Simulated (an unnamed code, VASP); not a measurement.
# Cross-check of As between VASP and the unnamed code, part 2 of 2

Wanted: the spread between two codes on one cell, functional and k mesh. Of the first pair: The cell is taken from a series of runs on this material, whose earlier steps may have relaxed, scaled, displaced or heated it; both programs get it as it stands.

VASP 6.6.1 and the unnamed code.

So far. Step 7 (VASP: single point, PBE, pair 2): The run ends at a pressure of 0.59 GPa, with forces up to 0.098 eV/Å.

### 8. Side by side

What differs besides the data sets and the points named for the pairs above, as far as they apply: fixed occupations in the unnamed code, narrow Gaussian smearing in VASP; the data sets hold 30 valence electrons in the unnamed code (on its PAW soft_1 files) and 10 in VASP. Total energies have different zeros and are not compared.

Both answers:

| quantity | unnamed code | VASP | difference |
| --- | --- | --- | --- |
| gap on the k mesh (eV) | 1.296 | 1.301 | -0.006 |

Forces (eV/Å; atoms numbered as in POSCAR):

| atom | unnamed code x, y, z | VASP x, y, z |
| --- | --- | --- |
| As1 | 0.000, 0.000, 0.001 | 0.000, 0.000, 0.098 |
| As2 | 0.000, 0.000, -0.001 | 0.000, 0.000, -0.098 |

The forces differ by 56 meV/Å r.m.s., where the r.m.s. force is 0.001 eV/Å in the unnamed code and 0.056 eV/Å in VASP: the atoms lie near their places of rest in the unnamed code, so a percentage would say little (all taken over all components). A gap on the mesh is an upper bound, since the band edges may lie between its points. Where the cell holds vacuum, a pressure given here is an average over it and none of the material.

### 9. The unnamed code: relaxation, PBE

This run makes the geometry at which the two programs are then compared.

The structure compared here is the end of the unnamed-code relaxation.

The input, input.yaml:

```yaml
crystal:
  lattice:
    - [3.5341139652, 0.0, 0.0]
    - [-1.7670569826, 3.0606324737, 0.0]
    - [0.0, 0.0, 26.58]
  atoms:
    - { symbol: As, position: [0.3333333333, 0.6666666667, 0.4025666201] }
    - { symbol: As, position: [0.6666666667, 0.3333333333, 0.3498788276] }
  periodic: [true, true, false]
kpoints:
  mp_grid: { grid: [9, 9, 1] }
hamiltonian:
  xc: pbe
  pseudopotentials: { kind: paw, paw: { folder: soft_1 } }
scf:
  occupations: { method: fixed }
output:
  forces: true
  stress: true
  eigenvalues: true
relax:
  adjacent_minimum: "off"
  f_tol: 0.001
  max_steps: 60
```

Command:

```console
dft run input.yaml --threads 4 --pin off --max-ram 16384MiB --backend cpu --events-out ev --progress --plain --runs-dir out
```

Numbers of over 12 decimals in the logs are rounded to 6 here.

What it wrote:

```text
[...]
Crystal: 2 atoms, lattice volume = 287.506 Å³
Basis set: ecut = 420 eV, 5567 PW (Γ), exchange–correlation on 48×48×360 points (8 copies of the dense FFT grid, shifted against one another)
Bands: 19, of which v1, the nominal top of the filled ones, is band 15 counted from 1 (14 counted from 0)
Symmetry: 12 space group operations
[...]
° read free of the cell's end (the report's vacuum.weakly_bound_levels)
--- Relaxed structure (5 steps of the walk, 5 accepted, 0 SCFs on fresh bases) ---
  F+E_penalty+E_count = -9712.26175260 eV   max|allowed force component| = 5.592e-6 eV/Å
  cell:  # Å, volume = 287.5059 Å³
    - [3.534114, 0.0, 0.0]
    - [-1.767057, 3.060632, 0.0]
    - [0.0, 0.0, 26.58]
  atoms:
    - { symbol: As, position: [0.333333, 0.666667, 0.402753] }
    - { symbol: As, position: [0.666667, 0.333333, 0.349692] }
[key lines of the parts left out:]
SCF converged after 2 iterations
Free energy (F): -9712.261753 eV
Fermi energy:    -5.106872 eV
P = ½ c Tr σ = 1.3478 N/m
```

Elapsed: 3.8 s, on 4 threads of Intel Xeon Platinum 8488C (Sapphire Rapids), shared host; peak memory 0.58 GiB.

### 10. VASP: single point, PBE, pair 3

The same cell, functional and mesh now go to VASP, with its own data sets.

The input, INCAR:

```
SYSTEM = As
PREC = Accurate
ENCUT = 400
EDIFF = 1E-06
NELM = 120
ISMEAR = 0
SIGMA = 0.01
LREAL = .FALSE.
ALGO = Normal
GGA = PE
NBANDS = 11
LORBIT = 11
LWAVE = .FALSE.
LCHARG = .FALSE.
ISIF = 2
LDIPOL = .TRUE.
IDIPOL = 3
DIPOL = 0.5 0.5 0.376
LVHAR = .TRUE.
LASPH = .TRUE.
GGA_COMPAT = .FALSE.
EFERMI = MIDGAP
NELMDL = -8
KPAR = 2
```

The input, POSCAR:

```
As
1.0
    3.5341139652      0.0000000000      0.0000000000
   -1.7670569826      3.0606324737      0.0000000000
    0.0000000000      0.0000000000     26.5800000000
As
2
Direct
    0.3333333334      0.6666666668      0.4027534316
    0.6666666668      0.3333333334      0.3496920161
```

The input, KPOINTS:

```
Automatic mesh
0
Gamma
9 9 1
0 0 0
```

PAW data sets: As (PBE family, release 64).

Command:

```console
mpirun -np 2 vasp_std
```

What it wrote:

```text
[... set-up lines as in an earlier step ...]
 entering main loop
       N       E                     dE             d eps       ncg     rms          rms(c)
DAV:   1     0.605236771515E+02    0.60524E+02   -0.25099E+03   264   0.477E+02
DAV:   2    -0.340333753451E+01   -0.63927E+02   -0.56340E+02   423   0.901E+01
DAV:   3    -0.931237955150E+01   -0.59090E+01   -0.58969E+01   388   0.381E+01
DAV:   4    -0.937878940886E+01   -0.66410E-01   -0.66368E-01   401   0.445E+00
[...]
DAV:  19    -0.931149031122E+01   -0.14462E-04   -0.56925E-07   348   0.196E-03    0.321E-04
DAV:  20    -0.931149629723E+01   -0.59860E-05   -0.21522E-07   339   0.133E-03    0.206E-04
DAV:  21    -0.931149696780E+01   -0.67057E-06   -0.11921E-08   290   0.328E-04
   1 F= -.93114970E+01 E0= -.93114970E+01  d E =0.000000E+00
```

From OUTCAR (step 10):

```text
  Total        0.9854774      0.9854774      0.1221668      0.0000000      0.0000000     -0.0000000
  in kB        5.4917474      5.4917474      0.6807961      0.0000000      0.0000000     -0.0000000
  external PRESSURE =       3.8880969 kB  Pullay stress =       0.0000000 kB

 POSITION                                       TOTAL-FORCE (eV/Angst)
 -----------------------------------------------------------------------------------
      0.00000      2.04042     10.70519        -0.000000     -0.000000      0.091897
      1.76706      1.02021      9.29481         0.000000      0.000000     -0.091897
 -----------------------------------------------------------------------------------
    total drift:                               -0.000000     -0.000000      0.000023

  FREE ENERGIE OF THE ION-ELECTRON SYSTEM (eV)
  ---------------------------------------------------
  free  energy   TOTEN  =        -9.3114969678 eV

  energy  without entropy=       -9.3114969678  energy(sigma->0) =       -9.31149697

[... 1 part as in an earlier step ...]

[... 2 further parts left out ...]
[key lines of the parts left out:]
E-fermi :  -2.9543
```

The run ends at a pressure of 0.39 GPa, with forces up to 0.092 eV/Å.

### 11. Differences

What differs besides the data sets and the points named for the pairs above, as far as they apply: the data sets hold 30 valence electrons in the unnamed code (on its PAW soft_1 files) and 10 in VASP. Total energies have different zeros and are not compared.

Both answers:

| quantity | unnamed code | VASP | difference |
| --- | --- | --- | --- |
| gap on the k mesh (eV) | 1.420 | 1.425 | -0.005 |

Forces (eV/Å; atoms numbered as in POSCAR):

| atom | unnamed code x, y, z | VASP x, y, z |
| --- | --- | --- |
| As1 | 0.000, 0.000, 0.000 | 0.000, 0.000, 0.092 |
| As2 | 0.000, 0.000, 0.000 | 0.000, 0.000, -0.092 |

The forces differ by 53 meV/Å r.m.s., where the r.m.s. force is 0.000 eV/Å in the unnamed code and 0.053 eV/Å in VASP: the atoms lie near their places of rest in the unnamed code, so a percentage would say little (all taken over all components). A gap on the mesh is an upper bound, since the band edges may lie between its points. Where the cell holds vacuum, a pressure given here is an average over it and none of the material.

### 12. Results

```
r.m.s. force difference (single point, PBE, pair 1) : 48 meV/Å
r.m.s. force difference (single point, PBE, pair 2) : 56 meV/Å
r.m.s. force difference (single point, PBE, pair 3) : 53 meV/Å
```

What this shows: The r.m.s. force difference is 56 meV/Å (single point, PBE, pair 2), beyond the 12 meV/Å picked in this series as the mark of a large difference. The data sets hold unlike numbers of valence electrons (30 in the unnamed code and 10 in VASP), so part of the differences may come from the potentials. Single point, PBE, pair 1, VASP with the data sets As_d and a cutoff of 520 eV: r.m.s. force difference goes from 48 to 13 meV/Å; the difference in gap on the k mesh goes from -0.0036 to -0.0048 eV. What causes the difference of the single point, PBE, pair 2 pair stays open here. What causes the difference of the single point, PBE, pair 3 pair stays open here. 12 further pairs of this series are not shown here. Such differences can come from data sets, numerical settings and the points named under the comparisons, not from the functional's error against experiment.

[Lines on the potential files, build, host, timing and source positions are cut from VASP's logs without a mark.]

[Logs are printed without paths, hosts, clocks, repeated set-up lines and the standing remarks that a program may print on its own settings, such as how far it seeks lower states.]

[Hosts, paths, dates, database ids (printed as entryN), source tags and the programs' standing remarks are cut or masked in the printed files.]

[VASP runs that did not converge can be left out without a line of their own.]
